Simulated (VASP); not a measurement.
Output of a VASP run:

### OSZICAR
```
       N       E                     dE             d eps       ncg     rms          rms(c)
DAV:   1     0.105786686181E+03    0.10579E+03   -0.82276E+03  3488   0.117E+03
DAV:   2    -0.206026355710E+02   -0.12639E+03   -0.12011E+03  4176   0.335E+02
DAV:   3    -0.256426408180E+02   -0.50400E+01   -0.49486E+01  4824   0.628E+01
DAV:   4    -0.257999879016E+02   -0.15735E+00   -0.15726E+00  4480   0.106E+01
DAV:   5    -0.258054141509E+02   -0.54262E-02   -0.54258E-02  4940   0.144E+00    0.256E+01
DAV:   6    -0.225442117240E+02    0.32612E+01   -0.16931E+01  4016   0.338E+01    0.113E+01
DAV:   7    -0.224398153709E+02    0.10440E+00   -0.95388E-01  4564   0.810E+00    0.754E+00
DAV:   8    -0.224136262415E+02    0.26189E-01   -0.15532E-01  3956   0.365E+00    0.947E-01
DAV:   9    -0.224105892880E+02    0.30370E-02   -0.32899E-02  4488   0.126E+00    0.386E-01
DAV:  10    -0.224103945336E+02    0.19475E-03   -0.32646E-03  3992   0.668E-01    0.227E-01
DAV:  11    -0.224103661321E+02    0.28402E-04   -0.25047E-04  3916   0.200E-01    0.551E-02
DAV:  12    -0.224103612023E+02    0.49298E-05   -0.10003E-05  4460   0.366E-02    0.285E-03
DAV:  13    -0.224103611730E+02    0.29322E-07   -0.42208E-07  2344   0.831E-03
   1 F= -.22410361E+02 E0= -.22404300E+02  d E =-.121228E-01
```

**OUTCAR**
```
------------------------ aborting loop because EDIFF is reached ----------------------------------------
  FORCE on cell =-STRESS in cart. coord.  units (eV):
  Direction    XX          YY          ZZ          XY          YZ          ZX
  --------------------------------------------------------------------------------------
  Total        0.6773516      0.6773516      0.6773516      0.0000000     -0.0000000      0.0000000
  in kB       48.0076086     48.0076086     48.0076086      0.0000000     -0.0000000      0.0000000
  external PRESSURE =      48.0076086 kB  Pullay stress =       0.0000000 kB
  volume of cell :       22.61
      direct lattice vectors                 reciprocal lattice vectors
     0.000000000  2.244200000  2.244200000    -0.222796542  0.222796542  0.222796542
     2.244200000  0.000000000  2.244200000     0.222796542 -0.222796542  0.222796542
     2.244200000  2.244200000  0.000000000     0.222796542  0.222796542 -0.222796542
  FREE ENERGIE OF THE ION-ELECTRON SYSTEM (eV)
  ---------------------------------------------------
  free  energy   TOTEN  =       -22.4103611730 eV

  energy  without entropy=      -22.3982383966  energy(sigma->0) =      -22.40429978
```
(Selected blocks of OUTCAR.)

POSCAR:
```
ZrN
1
    0.0000000000     2.2442000000     2.2442000000
    2.2442000000     0.0000000000     2.2442000000
    2.2442000000     2.2442000000     0.0000000000
Zr N
1 1
Direct
  0.0000000000   0.0000000000   0.0000000000
  0.5000000000   0.5000000000   0.5000000000
```

### Question
Reconstruct the remaining input files.

### Answer
This is not unique; one that fits is the input of the run itself, LDA (Ceperley-Alder, Perdew-Zunger), plane waves, VASP's LDA PAW potentials (set 64).

**KPOINTS**
```
Automatic mesh
0
Gamma
16 16 16
0 0 0
```

### INCAR
```
ALGO = Normal
EDIFF = 1E-6
ENCUT = 400
ISIF = 2
ISMEAR = 0
LASPH = .TRUE.
LCHARG = .FALSE.
LMAXMIX = 4
LREAL = .FALSE.
LWAVE = .FALSE.
NELM = 100
PREC = Accurate
SIGMA = 0.2
SYSTEM = ZrN
```

POTCAR, in this order: Zr_sv N (LDA.64 set). Program: vasp_std.

At this cut-off the stress carries a Pulay error, which pulls relaxed volumes low.

The structure is a typed ZrN crystal (Fm-3m). The cell was not relaxed at this level, and its volume differs by -5.9 % from the start's. The electron count is odd and the run is not spin-polarised, which forces a metal.
